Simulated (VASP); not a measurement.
```
Sn
1.0
   -2.91352     2.91352     1.58010
    2.91352    -2.91352     1.58010
    2.91352     2.91352    -1.58010
Sn
2
Direct
  0.25000   0.75000   0.50000
  0.00000   0.00000   0.00000
```

All values below come from PBEsol GGA, VASP's PBE PAW potentials (set 64) (plane waves; VASP). Run with 480 eV cut-off, 12×12×12 Γ-centred mesh, first-order Methfessel-Paxton smearing of 0.10 eV, potentials Sn_d.

Energy and stress use the plane-wave basis of the starting cell.

### Question
The ions, cell shape and volume at an external pressure of 20.0 GPa are relaxed. Give the cell that the relaxation ends in.

### Answer

```
Sn
1.0
   -2.71987     2.71987     1.46560
    2.71987    -2.71987     1.46560
    2.71987     2.71987    -1.46560
Sn
2
Direct
  0.25000   0.75000   0.50000
  0.00000   0.00000   0.00000
```
Space group I4_1/amd (141), at a tolerance of 0.03 Å.

### Question
How do energy and volume change from the first to the last step?

### Answer
The energy (σ→0) changes by +262.9 meV/atom and the volume by -19.2 %, in 7 ionic steps.

The crystal is elemental Sn, kept in the beta structure; at this pressure real tin has already transformed to another, body-centred tetragonal phase. This run relaxes it under an external pressure of 20 GPa. Symmetry was kept, so distortions that lower it aren't found.
